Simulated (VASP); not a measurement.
All values below come from SCAN meta-GGA, VASP's PBE PAW potentials (set 64) (plane waves; VASP 6.6.1).

A VASP calculation is set up with these files.

File POSCAR:
```
AlB2
1.0
  1.5057051858  -2.6079574263   0.0000000000
  1.5057051858   2.6079574263   0.0000000000
  0.0000000000   0.0000000000   3.3346764585
Al B
1 2
Direct
  0.0000000000   0.0000000000   0.0000000000
  0.3333330000   0.6666670000   0.5000000000
  0.6666670000   0.3333330000   0.5000000000
```

**KPOINTS**
```
Automatic mesh
0
Gamma
12 12 9
0 0 0
```

### INCAR
```
# general
SYSTEM =AlB2
PREC   =Accurate
ENCUT  =520
LREAL  =.FALSE.
LASPH  =.TRUE.

# electronic loop
EDIFF  =1E-7
NELM   =100
ALGO   =Normal
LMIXTAU=.TRUE.

# smearing
ISMEAR =1
SIGMA  =0.1

# functional
METAGGA=SCAN

# ions
IBRION =2
NSW    =30
ISIF   =4
EDIFFG =-0.01

# output
LWAVE  =.FALSE.
LCHARG =.FALSE.
```

POTCAR, in this order: Al B (PBE.64 set). Program: vasp_std.

Output of the run:

OUTCAR:
```
 ion  position               nearest neighbor table
   1  0.000  0.000  0.000-   2 2.41   3 2.41   2 2.41   3 2.41   3 2.41   3 2.41   2 2.41   2 2.41
                             3 2.41   3 2.41   2 2.41   2 2.41
   2  0.333  0.667  0.500-   3 1.74   3 1.74   3 1.74   1 2.41   1 2.41   1 2.41   1 2.41   1 2.41
                             1 2.41
   3  0.667  0.333  0.500-   2 1.74   2 1.74   2 1.74   1 2.41   1 2.41   1 2.41   1 2.41   1 2.41
                             1 2.41
  LATTYP: Found a hexagonal cell.
 ALAT       =     3.0114099761
 C/A-ratio  =     1.1073472178
 Subroutine PRICEL returns:
 Original cell was already a primitive cell.
 Subroutine GETGRP returns: Found 24 space group operations
The static configuration has the point symmetry D_6h.
The dynamic configuration has the point symmetry D_6h.
 Subroutine INISYM returns: Found 24 space group operations
 Subroutine IBZKPT returns following result:
 Found     95 irreducible k-points:

 Following reciprocal coordinates:
            Coordinates               Weight
  0.000000  0.000000  0.000000      1.000000
  0.083333 -0.000000  0.000000      6.000000
  0.166667  0.000000  0.000000      6.000000
  0.250000  0.000000  0.000000      6.000000
  0.333333 -0.000000  0.000000      6.000000
  0.416667 -0.000000  0.000000      6.000000
  0.500000  0.000000  0.000000      3.000000
  0.083333  0.083333  0.000000      6.000000
  0.166667  0.083333  0.000000     12.000000
  0.250000  0.083333  0.000000     12.000000
  0.333333  0.083333  0.000000     12.000000
  0.416667  0.083333  0.000000     12.000000
  0.166667  0.166667  0.000000      6.000000
  0.250000  0.166667  0.000000     12.000000
  0.333333  0.166667  0.000000     12.000000
  0.416667  0.166667  0.000000      6.000000
  0.250000  0.250000  0.000000      6.000000
  0.333333  0.250000  0.000000     12.000000
  0.333333  0.333333  0.000000      2.000000
...
```

### OSZICAR
```
       N       E                     dE             d eps       ncg     rms          rms(c)
DAV:   1     0.235068751446E-01    0.23507E-01   -0.39812E+03  1576   0.897E+02
DAV:   2    -0.251868808836E+02   -0.25210E+02   -0.24238E+02  2160   0.125E+02
DAV:   3    -0.255135664842E+02   -0.32669E+00   -0.32403E+00  2008   0.172E+01
DAV:   4    -0.255147503146E+02   -0.11838E-02   -0.11838E-02  2400   0.862E-01
DAV:   5    -0.255147516908E+02   -0.13762E-05   -0.13759E-05  2088   0.186E-02    0.601E+00
DAV:   6    -0.228404206299E+02    0.26743E+01   -0.41806E+00  1800   0.139E+01    0.289E+00
DAV:   7    -0.227301167689E+02    0.11030E+00   -0.84321E-01  1728   0.102E+01    0.120E+00
DAV:   8    -0.227724355797E+02   -0.42319E-01   -0.51801E-01  1928   0.848E+00    0.529E-01
DAV:   9    -0.226475615933E+02    0.12487E+00   -0.58371E-01  1560   0.109E+01    0.383E-01
DAV:  10    -0.227972511025E+02   -0.14969E+00   -0.63670E-01  1536   0.116E+01    0.287E-01
DAV:  11    -0.228010639023E+02   -0.38128E-02   -0.63439E-03  2448   0.881E-01    0.242E-01
DAV:  12    -0.228002981322E+02    0.76577E-03   -0.18519E-03  1592   0.593E-01    0.239E-01
DAV:  13    -0.228038669700E+02   -0.35688E-02   -0.10000E-02  1544   0.158E+00    0.225E-01
DAV:  14    -0.228023972816E+02    0.14697E-02   -0.11860E-02  1528   0.137E+00    0.226E-01
DAV:  15    -0.228026527665E+02   -0.25548E-03   -0.27803E-04  2160   0.223E-01    0.201E-01
DAV:  16    -0.228026132984E+02    0.39468E-04   -0.21023E-04  1600   0.202E-01    0.120E-01
DAV:  17    -0.228030179140E+02   -0.40462E-03   -0.14072E-03  1528   0.575E-01    0.322E-02
DAV:  18    -0.228030509822E+02   -0.33068E-04   -0.12307E-05  2416   0.437E-02    0.306E-02
DAV:  19    -0.228030566979E+02   -0.57157E-05   -0.82837E-07  1672   0.136E-02    0.291E-02
DAV:  20    -0.228031443579E+02   -0.87660E-04   -0.19456E-04  1552   0.199E-01    0.897E-03
DAV:  21    -0.228031498157E+02   -0.54578E-05   -0.46023E-05  1856   0.929E-02    0.128E-03
DAV:  22    -0.228031504806E+02   -0.66494E-06   -0.29291E-07  2032   0.540E-03    0.139E-03
DAV:  23    -0.228031496439E+02    0.83675E-06   -0.16727E-07  1672   0.602E-03    0.257E-03
DAV:  24    -0.228031491816E+02    0.46233E-06   -0.33772E-07  1528   0.896E-03    0.309E-03
DAV:  25    -0.228031490756E+02    0.10599E-06   -0.15095E-06  1552   0.169E-02    0.734E-03
DAV:  26    -0.228031506152E+02   -0.15396E-05   -0.66844E-07  1536   0.114E-02    0.443E-03
DAV:  27    -0.228031503870E+02    0.22822E-06   -0.21875E-07  1536   0.809E-03    0.284E-03
DAV:  28    -0.228031504627E+02   -0.75765E-07   -0.35762E-08   816   0.288E-03
   1 F= -.22803150E+02 E0= -.22803061E+02  d E =-.228032E+02
       N       E                     dE             d eps       ncg     rms          rms(c)
DAV:   1    -0.228047679212E+02   -0.16175E-02   -0.35538E-02  2160   0.168E+00    0.124E-01
DAV:   2    -0.228041607824E+02    0.60714E-03   -0.25246E-03  1776   0.591E-01    0.656E-02
DAV:   3    -0.228041091842E+02    0.51598E-04   -0.32947E-03  1560   0.757E-01    0.229E-02
DAV:   4    -0.228041179469E+02   -0.87626E-05   -0.19017E-03  1552   0.587E-01    0.139E-02
DAV:   5    -0.228039300575E+02    0.18789E-03   -0.54912E-04  1560   0.293E-01    0.722E-03
DAV:   6    -0.228039359203E+02   -0.58628E-05   -0.89326E-05  1752   0.153E-01    0.626E-03
DAV:   7    -0.228039372021E+02   -0.12818E-05   -0.24396E-06  1912   0.249E-02    0.616E-03
DAV:   8    -0.228039341290E+02    0.30731E-05   -0.28132E-05  1520   0.772E-02    0.317E-03
DAV:   9    -0.228039342709E+02   -0.14192E-06   -0.64428E-06  1600   0.401E-02    0.745E-04
DAV:  10    -0.228039344552E+02   -0.18428E-06   -0.20176E-07  1944   0.706E-03    0.457E-04
DAV:  11    -0.228039345230E+02   -0.67780E-07   -0.43116E-09   824   0.100E-03
   2 F= -.22803935E+02 E0= -.22803934E+02  d E =-.784060E-03
       N       E                     dE             d eps       ncg     rms          rms(c)
DAV:   1    -0.228041610065E+02   -0.22655E-03   -0.31144E-03  2160   0.498E-01    0.374E-02
DAV:   2    -0.228041067890E+02    0.54218E-04   -0.22506E-04  1792   0.175E-01    0.204E-02
DAV:   3    -0.228041060563E+02    0.73270E-06   -0.28438E-04  1560   0.224E-01    0.741E-03
DAV:   4    -0.228041017954E+02    0.42609E-05   -0.18360E-04  1552   0.184E-01    0.449E-03
DAV:   5    -0.228040893317E+02    0.12464E-04   -0.62782E-05  1528   0.101E-01    0.225E-03
DAV:   6    -0.228040935253E+02   -0.41936E-05   -0.81330E-06  1752   0.467E-02    0.193E-03
DAV:   7    -0.228040923621E+02    0.11633E-05   -0.49594E-07  1768   0.115E-02    0.168E-03
DAV:   8    -0.228040907894E+02    0.15727E-05   -0.31593E-06  1520   0.261E-02    0.407E-04
DAV:   9    -0.228040902346E+02    0.55479E-06   -0.50762E-07  1568   0.111E-02    0.919E-05
DAV:  10    -0.228040900962E+02    0.13841E-06   -0.91038E-09   840   0.142E-03    0.462E-05
DAV:  11    -0.228040901010E+02   -0.48028E-08   -0.70050E-10   776   0.411E-04
   3 F= -.22804090E+02 E0= -.22804082E+02  d E =-.939638E-03
```

OUTCAR:
```
------------------------ aborting loop because EDIFF is reached ----------------------------------------
  FORCE on cell =-STRESS in cart. coord.  units (eV):
  Direction    XX          YY          ZZ          XY          YZ          ZX
  --------------------------------------------------------------------------------------
  Total       -0.8285262     -0.8285259     -0.8373523      0.0000000      0.0000000      0.0000000
  in kB      -50.6865435    -50.6865262    -51.2264972      0.0000000      0.0000000      0.0000000
  external PRESSURE =     -50.8665223 kB  Pullay stress =       0.0000000 kB
  volume of cell :       26.19
      direct lattice vectors                 reciprocal lattice vectors
     1.502836000 -2.602987862 -0.000000000     0.332704300 -0.192086950 -0.000000000
     1.502836000  2.602987862 -0.000000000     0.332704300  0.192086950  0.000000000
    -0.000000000 -0.000000000  3.347421601     0.000000000  0.000000000  0.298737392
 POSITION                                       TOTAL-FORCE (eV/Angst)
 -----------------------------------------------------------------------------------
     -0.00000     -0.00000      0.00000         0.000000     -0.000000      0.000000
      1.50284      0.86766      1.67371        -0.000000      0.000000      0.000000
      1.50284     -0.86766      1.67371         0.000000     -0.000000      0.000000
 -----------------------------------------------------------------------------------
    total drift:                                0.000000     -0.000000      0.000000
  FREE ENERGIE OF THE ION-ELECTRON SYSTEM (eV)
  ---------------------------------------------------
  free  energy   TOTEN  =       -22.8040901010 eV

  energy  without entropy=      -22.8040648722  energy(sigma->0) =      -22.80408169

 reached required accuracy - stopping structural energy minimisation
```
(Selected blocks of OUTCAR.)

File CONTCAR:
```
AlB2
   1.00000000000000
     1.5028359999620255   -2.6029878624003708   -0.0000000000000000
     1.5028359999620255    2.6029878624003708   -0.0000000000000000
    -0.0000000000000000   -0.0000000000000000    3.3474216007439197
  Al              B
     1     2
Direct
     0.0000000000000000    0.0000000000000000    0.0000000000000000
     0.3333330000000032    0.6666669999999968    0.5000000000000000
     0.6666669999999968    0.3333330000000032    0.5000000000000000
```

OUTCAR:
```
 val. band max:        9.7469000045   @ k =   0.4167   0.0833   0.1111

 cond. band min:       9.8604385038   @ k =   0.2500   0.2500   0.4444


 Fermi energy:         9.8516791999

 k-point     1 :       0.0000    0.0000    0.0000
  band No.  band energies     occupation
      1      -6.5446      2.00000
      2       4.3909      2.00000
      3       8.1697      2.00000
      4       8.1698      2.00000
      5       8.3887      2.00000
      6      13.7932      0.00000
      7      13.7932      0.00000
      8      17.4308      0.00000

 k-point     2 :       0.0833   -0.0000    0.0000
  band No.  band energies     occupation
      1      -6.4085      2.00000
      2       4.5306      2.00000
      3       7.4351      2.00000
      4       7.7958      2.00000
      5       8.5141      2.00000
      6      13.6280      0.00000
      7      14.4298      0.00000
      8      17.6103      0.00000

 k-point     3 :       0.1667    0.0000    0.0000
  band No.  band energies     occupation
      1      -6.0013      2.00000
      2       4.9481      2.00000
      3       5.7416      2.00000
      4       7.0134      2.00000
      5       8.8918      2.00000
      6      13.1714      0.00000
      7      15.9770      0.00000
      8      17.7901      0.00000

 k-point     4 :       0.2500    0.0000    0.0000
  band No.  band energies     occupation
      1      -5.3262      2.00000
      2       3.7484      2.00000
      3       5.6362      2.00000
      4       6.2281      2.00000
      5       9.5084      2.00001
      6      12.6398      0.00000
      7      15.8202      0.00000
      8      17.1826      0.00000

 k-point     5 :       0.3333   -0.0000    0.0000
  band No.  band energies     occupation
      1      -4.3895      2.00000
      2       1.7632      2.00000
      3       5.6109      2.00000
      4       6.5735      2.00000
      5      10.3298     -0.00000
      6      12.2150      0.00000
      7      13.7248      0.00000
...
```

The compound is AlB2 in the AlB2 type structure. This cell is one point of a volume scan, at 1.03 of the reference volume. Symmetry was kept, so distortions that lower it aren't found. The electron count is odd and the run is not spin-polarised, which forces a metal.
